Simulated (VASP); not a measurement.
VASP ran on this input.

KPOINTS:
```
Automatic mesh
0
gamma
 6 6 4
0 0 0
```

INCAR:
```
# general
SYSTEM  = BaGaSiH
PREC    = Accurate
ENCUT   = 400
LREAL   = .FALSE.
LASPH   = .TRUE.

# electronic loop
EDIFF   = 1E-6
NELM    = 100
ALGO    = Normal
LMAXMIX = 4
LMIXTAU = .TRUE.

# smearing
ISMEAR  = 0
SIGMA   = 0.05

# functional
METAGGA = R2SCAN

# ions
IBRION  = 2
NSW     = 60
ISIF    = 3
EDIFFG  = -0.02

# output
LWAVE   = .FALSE.
LCHARG  = .FALSE.
```

POSCAR:
```
BaGaSiH
1
    4.2944691799     0.0000000000    -0.0000000000
   -2.1472345900     3.7191198547    -0.0000000000
    0.0000000000     0.0000000000     4.9873693116
Ba Ga Si H
1 1 1 1
Direct
  0.0000000000   1.0000000000   0.0019198638
  0.6666670000   0.3333330000   0.5342751962
  0.3333330000   0.6666670000   0.4586887761
  0.6666670000   0.3333330000   0.8788161638
```

POTCAR, in this order: Ba_sv Ga_d Si H (PBE.64 set). Program: vasp_std.

Q: Translate this r2SCAN calculation to the unnamed code.

A: One equivalent input (not run):
Unnamed-code input:
```yaml
crystal:
  lattice:
    - [4.2944692, 0.0000000, 0.0000000]
    - [-2.1472346, 3.7191199, 0.0000000]
    - [0.0000000, 0.0000000, 4.9873693]
  atoms:
    - { symbol: Ba, position: [0.0000000, 1.0000000, 0.0019199] }
    - { symbol: Ga, position: [0.6666670, 0.3333330, 0.5342752] }
    - { symbol: Si, position: [0.3333330, 0.6666670, 0.4586888] }
    - { symbol: H, position: [0.6666670, 0.3333330, 0.8788162] }
kpoints:
  mp_grid: { grid: [6, 6, 4] }
hamiltonian:
  xc: r2scan
  pseudopotentials: { kind: paw }
scf:
  occupations: { method: gaussian, width: 0.05 }
  max_iter: 100
relax:
  max_steps: 60
  f_tol: 0.02
  cell: {}
output: { forces: true, stress: true, eigenvalues: true }
```
The two are equivalent in intent, not identical: each code has its own PAW files, so the cut-off isn't converted (ENCUT is set for VASP's; basis.ecutwfc is left out, and the unnamed code then takes the one that its files recommend); the unnamed code stops its SCF on the density residual and VASP on the energy change (EDIFF).

The structure comes from a computed database's BaGaSiH entry (P3m1); how it stands against other phases isn't given here. This run relaxes it. Symmetry was kept, so distortions that lower it aren't found. The start is the result of an earlier pass.
